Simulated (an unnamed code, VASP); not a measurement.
# Cross-check of C (graphene bilayer, AB) between VASP and the unnamed code, part 2 of 2

Aim: how closely do two programs agree when they are given the same cell, functional and k mesh? Of the first pair: The structure shown is the start of the unnamed-code relaxation below; VASP solves that cell, so the two are compared at the walk's first step.

VASP 6.6.1 and the unnamed code.

So far: The structure; the unnamed code: relaxation, PBEsol with D3(BJ); VASP: single point, PBEsol with D3(BJ), start cell, pair 1.

## 3. VASP: single point, PBEsol with D3(BJ), start cell, pair 1 (continued)

Level of this step: PBEsol with D3(BJ); plane waves and PAW (C) (VASP).

Numbers of over 12 decimals in the logs are rounded to 6 here.

Parts of OUTCAR (step 3):

```text
ion  position               nearest neighbor table
   1  0.667  0.333  0.295-   2 1.42   2 1.42   2 1.42
   2  0.333  0.667  0.295-   1 1.42   1 1.42   1 1.42
   3  0.000  0.000  0.405-   4 1.42   4 1.42   4 1.42
   4  0.667  0.333  0.405-   3 1.42   3 1.42   3 1.42

  LATTYP: Found a hexagonal cell.
 ALAT       =     2.4670000000
 C/A-ratio  =    12.3631941630

 Subroutine GETGRP returns: Found 12 space group operations
 (whereof  6 operations were pure point group operations)

The static configuration has the point symmetry C_3v.
 The point group associated with its full space group is D_3d.

 Found     37 irreducible k-points:

   k-points           NKPTS =     37   k-points in BZ     NKDIM =     37   number of bands    NBANDS=     14

   dimension x,y,z NGX =    18 NGY =   18 NGZ =  240
   dimension x,y,z NGXF=    36 NGYF=   36 NGZF=  480

   ENCUT  =  520.0 eV  38.22 Ry    6.18 a.u.   4.59  4.59 56.71*2*pi/ulx,y,z

   NELECT =      16.0000    total number of electrons

 k-points in reciprocal lattice and weights: Automatic mesh
   0.00000000  0.00000000  0.00000000       0.003
   0.05555556 -0.00000000  0.00000000       0.019
   0.11111111 -0.00000000  0.00000000       0.019
   0.16666667 -0.00000000  0.00000000       0.019
   0.22222222 -0.00000000  0.00000000       0.019
   0.27777778  0.00000000  0.00000000       0.019
   0.33333333 -0.00000000  0.00000000       0.019
   0.38888889 -0.00000000  0.00000000       0.019
   0.44444444 -0.00000000  0.00000000       0.019
[...]
0.33333333  0.27777778  0.00000000       0.037
   0.33333333  0.33333333  0.00000000       0.006

 dipolmoment           0.000000      0.000000     -0.000000 electrons x Angstroem

 average (electrostatic) potential at core
       1 -57.8737       2 -57.8561       3 -57.8561       4 -57.8737

 E-fermi :  -2.3907

 k-point     1 :       0.0000    0.0000    0.0000
  band No.  band energies     occupation
    ...
      4      -9.5037      2.00000
      5      -5.3807      2.00000
      6      -5.3807      2.00000
      7      -5.3711      2.00000
      8      -5.3711      2.00000
      9       1.1461      0.00000
     10       1.5469      0.00000
     11       1.9399      0.00000
     12       2.2502      0.00000
     13       2.6396      0.00000
    ...

 k-point     2 :       0.0556   -0.0000    0.0000
  band No.  band energies     occupation
    ...
      4      -9.4180      2.00000
      5      -5.6801      2.00000
      6      -5.6666      2.00000
      7      -5.5396      2.00000
      8      -5.5273      2.00000
      9       1.2436      0.00000
     10       1.6464      0.00000
     11       2.0414      0.00000
     12       2.3513      0.00000
     13       2.7397      0.00000
    ...

 k-point     3 :       0.1111   -0.0000    0.0000
  band No.  band energies     occupation
    ...
      4      -9.1618      2.00000
      5      -6.5017      2.00000
      6      -6.4793      2.00000
      7      -5.9601      2.00000
      8      -5.9430      2.00000
      9       1.5364      0.00000
     10       1.9445      0.00000
     11       2.3458      0.00000
     12       2.6548      0.00000
     13       3.0399      0.00000
    ...

 Edisp (eV)   -0.30518

  Total      -0.76294    -0.76294    -0.03510     0.00000    -0.00000     0.00000
  in kB      -7.60381    -7.60381    -0.34980     0.00000    -0.00000     0.00000
  external pressure =       -5.19 kB  Pullay stress =        0.00 kB

  energy-cutoff  :      520.00
  volume of cell :      160.76
      direct lattice vectors                 reciprocal lattice vectors
     2.467000000  0.000000000  0.000000000     0.405350628  0.234029258  0.000000000
    -1.233500000  2.136485000  0.000000000     0.000000000  0.468058517  0.000000000
     0.000000000  0.000000000 30.500000000     0.000000000  0.000000000  0.032786885

 POSITION                                       TOTAL-FORCE (eV/Angst)
 -----------------------------------------------------------------------------------
      1.23350      0.71216      9.00000        -0.000000      0.000000      0.011439
     -0.00000      1.42432      9.00000         0.000000      0.000000     -0.007072
      0.00000      0.00000     12.35000         0.000000     -0.000000      0.007072
      1.23350      0.71216     12.35000         0.000000     -0.000000     -0.011439
 -----------------------------------------------------------------------------------
    total drift:                                0.000000     -0.000063     -0.000015

  FREE ENERGIE OF THE ION-ELECTRON SYSTEM (eV)
  ---------------------------------------------------
  free  energy   TOTEN  =       -38.8732189635 eV

  energy  without entropy=      -38.8723538201  energy(sigma->0) =      -38.87278639

 vacuum level on the upper side and lower side of the slab         1.975         1.975

 total charge
# of ion       s       p       d       tot
------------------------------------------
    1        0.858   1.779   0.000   2.638
    2        0.858   1.781   0.000   2.639
    3        0.858   1.781   0.000   2.639
    4        0.858   1.779   0.000   2.638
--------------------------------------------------
tot          3.432   7.122   0.000  10.553

[... 3 further parts left out ...]
```

Dispersion corrections of this kind ignore metallic screening and tend to overbind metals.

## 4. Side by side

Known differences besides the potentials themselves: the unnamed code cuts the interaction across the vacuum, VASP repeats the sheet with a dipole correction (LDIPOL); the cutoff is 420 eV in the unnamed code and 520 eV in VASP; the unnamed code makes its cores anew for this functional, VASP keeps those of its PBE data sets. Total energies have different zeros and are not compared.

Where the cell holds vacuum, a pressure given here is an average over it and none of the material.

## 5. The unnamed code: relaxation, PBEsol with D3(BJ)

This run makes the geometry at which the two programs are then compared.

The structure compared here is the end of the unnamed-code relaxation.

This is the run of step 2 again, met here at its other cell.

## 6. VASP: single point, PBEsol with D3(BJ), relaxed cell, pair 2

The same cell, functional, mesh and smearing now go to VASP, with its own data sets.

File INCAR:

```
SYSTEM = C
PREC = Accurate
ENCUT = 520
EDIFF = 1E-06
NELM = 120
ISMEAR = -1
SIGMA = 0.05
LREAL = .FALSE.
ALGO = Normal
GGA = PS
IVDW = 12
NBANDS = 14
LORBIT = 11
LWAVE = .FALSE.
LCHARG = .FALSE.
ISIF = 2
LDIPOL = .TRUE.
IDIPOL = 3
DIPOL = 0.5 0.5 0.35
LVHAR = .TRUE.
LASPH = .TRUE.
GGA_COMPAT = .FALSE.
NELMDL = -8
```

File POSCAR:

```
C
1.0
    2.4584409459      0.0000000000      0.0000000000
   -1.2292204730      2.1290723129      0.0000000000
    0.0000000000      0.0000000000     30.5000000040
C
4
Direct
    0.6666666667      0.3333333333      0.2954130810
    0.3333333333      0.6666666667      0.2953986178
    0.0000000000      0.0000000000      0.4046013821
    0.6666666667      0.3333333333      0.4045869189
```

File KPOINTS:

```
Automatic mesh
0
Gamma
18 18 1
0 0 0
```

Potentials, in the order of the species: C (PBE family, release 64).

Started as:

```sh
$ mpirun -np 1 vasp_std
```

The program printed:

```text
[banner, memory and clock lines left out]
running    1 mpi-ranks, on    1 nodes
[...]
[... a notice as in an earlier step ...]

 LDA part: xc-table for (Slater+PW92), standard interpolation
 POSCAR, INCAR and KPOINTS ok, starting setup
[...]
entering main loop
       N       E                     dE             d eps       ncg     rms          rms(c)
DAV:   1     0.121590242540E+03    0.12159E+03   -0.62001E+03  1076   0.859E+02
DAV:   2    -0.255078843816E+02   -0.14710E+03   -0.12845E+03  1682   0.190E+02
DAV:   3    -0.406855065295E+02   -0.15178E+02   -0.15037E+02  1360   0.730E+01
DAV:   4    -0.410386116593E+02   -0.35311E+00   -0.35188E+00  1332   0.142E+01
[...]
DAV:  21    -0.385684245492E+02   -0.32228E-05   -0.71792E-08  1022   0.153E-03    0.872E-04
DAV:  22    -0.385684348345E+02   -0.10285E-04   -0.24319E-07   890   0.191E-03    0.275E-04
DAV:  23    -0.385684355130E+02   -0.67849E-06   -0.23085E-08   992   0.670E-04
   1 F= -.38874967E+02 E0= -.38874536E+02  d E =-.863526E-03
```

Parts of OUTCAR (step 6):

```text
 Edisp (eV)   -0.30653

  Total       0.22011     0.22011    -0.01673    -0.00000    -0.00000    -0.00000
  in kB       2.20905     2.20905    -0.16792    -0.00000    -0.00000    -0.00000
  external pressure =        1.42 kB  Pullay stress =        0.00 kB

 POSITION                                       TOTAL-FORCE (eV/Angst)
 -----------------------------------------------------------------------------------
      1.22922      0.70969      9.01010         0.000000      0.000000      0.001628
     -0.00000      1.41938      9.00966         0.000000      0.000000     -0.002760
      0.00000      0.00000     12.34034        -0.000000     -0.000000      0.002760
      1.22922      0.70969     12.33990        -0.000000     -0.000000     -0.001628
 -----------------------------------------------------------------------------------
    total drift:                               -0.000000      0.000000      0.000000

  FREE ENERGIE OF THE ION-ELECTRON SYSTEM (eV)
  ---------------------------------------------------
  free  energy   TOTEN  =       -38.8749674446 eV

  energy  without entropy=      -38.8741039189  energy(sigma->0) =      -38.87453568

[... 1 part as in an earlier step ...]

[... 2 further parts left out ...]
[key lines of the parts left out:]
E-fermi :  -2.3558
```

## 7. Differences

Where the cell holds vacuum, a pressure given here is an average over it and none of the material.

## 8. Summary of results

```json
{"r.m.s. force difference (single point, PBEsol with D3(BJ), start cell, pair 1)": "0.27 meV/Å", "r.m.s. force difference (single point, PBEsol with D3(BJ), relaxed cell, pair 2)": "0.29 meV/Å"}
```

The r.m.s. force difference is 0.29 meV/Å (single point, PBEsol with D3(BJ), relaxed cell, pair 2), within the 12 meV/Å picked in this series as the mark of a large difference. How closely two codes agree says nothing of how well the functional describes the real material.

[Lines on the potential files, build, host, timing and source positions are cut from VASP's logs without a mark.]

[Logs are printed without paths, hosts, clocks, repeated set-up lines and the standing remarks that a program may print on its own settings, such as how far it seeks lower states.]

[Hosts, paths, dates, database ids (printed as entryN), source tags and the programs' standing remarks are cut or masked in the printed files.]

[VASP runs that did not converge can be left out without a line of their own.]
